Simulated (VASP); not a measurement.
The input files of a VASP run:

**POSCAR**
```
PbF2
1
    0.0000000000     3.0294000000     3.0294000000
    3.0294000000     0.0000000000     3.0294000000
    3.0294000000     3.0294000000     0.0000000000
Pb F
1 2
Direct
  0.0000000000   0.0000000000   0.0000000000
  0.2500000000   0.2500000000   0.2500000000
  0.7500000000   0.7500000000   0.7500000000
```

**INCAR**
```
SYSTEM = PbF2
PREC = Accurate
ENCUT = 520
EDIFF = 1E-6
NELM = 100
ALGO = Normal
LREAL = .FALSE.
LASPH = .TRUE.
ISMEAR = 0
SIGMA = 0.05
GGA = PE
LMAXMIX = 4
LWAVE = .FALSE.
LCHARG = .FALSE.
ISIF = 2
```

File KPOINTS:
```
Automatic mesh
0
Monkhorst-Pack
5 4 2
0 0 0
```

POTCAR, in this order: Pb_d F (PBE.64 set). Program: vasp_std.

Output of the run:

**standard output**
```
 POSCAR found type information on POSCAR PbF
 POSCAR found :  2 types and       3 ions
 Reading from existing POTCAR
 Reading from existing POTCAR
 LDA part: xc-table for (Slater+PW92), standard interpolation

 -----------------------------------------------------------------------------
|                                                                             |
|           W    W    AA    RRRRR   N    N  II  N    N   GGGG   !!!           |
|           W    W   A  A   R    R  NN   N  II  NN   N  G    G  !!!           |
|           W    W  A    A  R    R  N N  N  II  N N  N  G       !!!           |
|           W WW W  AAAAAA  RRRRR   N  N N  II  N  N N  G  GGG   !            |
|           WW  WW  A    A  R   R   N   NN  II  N   NN  G    G                |
|           W    W  A    A  R    R  N    N  II  N    N   GGGG   !!!           |
|                                                                             |
|     Your reciprocal lattice and k-lattice belong to different lattice       |
|     classes:                                                                |
|                                                                             |
|        The reciprocal lattice is body-centered cubic,                       |
|        whereas your k-lattice is triclinic.                                 |
|                                                                             |
|     Results are often still useful ...                                      |
|                                                                             |
 -----------------------------------------------------------------------------

 POSCAR, INCAR and KPOINTS ok, starting setup
 WAVECAR not read
 entering main loop
       N       E                     dE             d eps       ncg     rms          rms(c)
DAV:   1     0.303446963357E+03    0.30345E+03   -0.14891E+04   722   0.174E+03
DAV:   2     0.112559631452E+02   -0.29219E+03   -0.28304E+03   838   0.446E+02
DAV:   3    -0.156019893191E+02   -0.26858E+02   -0.26628E+02   838   0.150E+02
DAV:   4    -0.164051241206E+02   -0.80313E+00   -0.80180E+00   788   0.279E+01
DAV:   5    -0.164299065474E+02   -0.24782E-01   -0.24781E-01   790   0.491E+00    0.813E+00
DAV:   6    -0.143750562755E+02    0.20549E+01   -0.11077E+01   914   0.271E+01    0.286E+00
DAV:   7    -0.143618899924E+02    0.13166E-01   -0.51090E-01   720   0.478E+00    0.160E+00
DAV:   8    -0.143538686825E+02    0.80213E-02   -0.11243E-01   720   0.395E+00    0.485E-01
DAV:   9    -0.143517901315E+02    0.20786E-02   -0.22079E-02   774   0.109E+00    0.108E-01
DAV:  10    -0.143529978883E+02   -0.12078E-02   -0.22283E-03   720   0.578E-01    0.378E-02
DAV:  11    -0.143529547062E+02    0.43182E-04   -0.18749E-04   766   0.162E-01    0.187E-02
DAV:  12    -0.143529636985E+02   -0.89923E-05   -0.10551E-04   816   0.111E-01    0.132E-02
DAV:  13    -0.143529615041E+02    0.21944E-05   -0.37443E-05   788   0.637E-02    0.497E-03
DAV:  14    -0.143529612269E+02    0.27717E-06   -0.28420E-06   652   0.124E-02
   1 F= -.14352961E+02 E0= -.14352961E+02  d E =-.274416E-12
```

**OUTCAR**
```
------------------------ aborting loop because EDIFF is reached ----------------------------------------
  FORCE on cell =-STRESS in cart. coord.  units (eV):
  Direction    XX          YY          ZZ          XY          YZ          ZX
  --------------------------------------------------------------------------------------
  Total       -0.7160414     -0.7160414     -0.7160414      0.0000000      0.0000000     -0.0000000
  in kB      -20.6323566    -20.6323566    -20.6323566      0.0000000      0.0000000     -0.0000000
  external PRESSURE =     -20.6323566 kB  Pullay stress =       0.0000000 kB
  volume of cell :       55.60
      direct lattice vectors                 reciprocal lattice vectors
     0.000000000  3.029400000  3.029400000    -0.165049185  0.165049185  0.165049185
     3.029400000  0.000000000  3.029400000     0.165049185 -0.165049185  0.165049185
     3.029400000  3.029400000  0.000000000     0.165049185  0.165049185 -0.165049185
 POSITION                                       TOTAL-FORCE (eV/Angst)
 -----------------------------------------------------------------------------------
      0.00000      0.00000      0.00000         0.000000      0.000000      0.000000
      1.51470      1.51470      1.51470        -0.000000      0.000000     -0.000000
      4.54410      4.54410      4.54410         0.000000     -0.000000      0.000000
 -----------------------------------------------------------------------------------
    total drift:                                0.000000     -0.000000      0.000000
  FREE ENERGIE OF THE ION-ELECTRON SYSTEM (eV)
  ---------------------------------------------------
  free  energy   TOTEN  =       -14.3529612269 eV

  energy  without entropy=      -14.3529612269  energy(sigma->0) =      -14.35296123
```
(Selected blocks of OUTCAR.)

**Question.** Read the log: what went wrong, and how is it fixed?

**Answer.** The cause: the mesh has unequal divisions along equivalent axes and breaks the lattice's symmetry. The run ends without an error. Against the sound run, the energy per atom (σ→0) drops by 0.003 eV/atom; the pressure falls by 0.07 GPa; the band gap, read only at the k-points of each mesh, increases by 0.39 eV, because the two meshes sample different points near the band edges. To mend it, correct KPOINTS.
KPOINTS:
```
Automatic mesh
0
Gamma
5 5 5
0 0 0
```
The mended run (PBE GGA, plane waves, VASP's PBE PAW potentials (set 64)) converges, and its OSZICAR ends with
```
   1 F= -.14342627E+02 E0= -.14342627E+02  d E =-.603211E-21
```

The compound is PbF2 in the fluorite structure, the β form. The cell was not relaxed at this level.
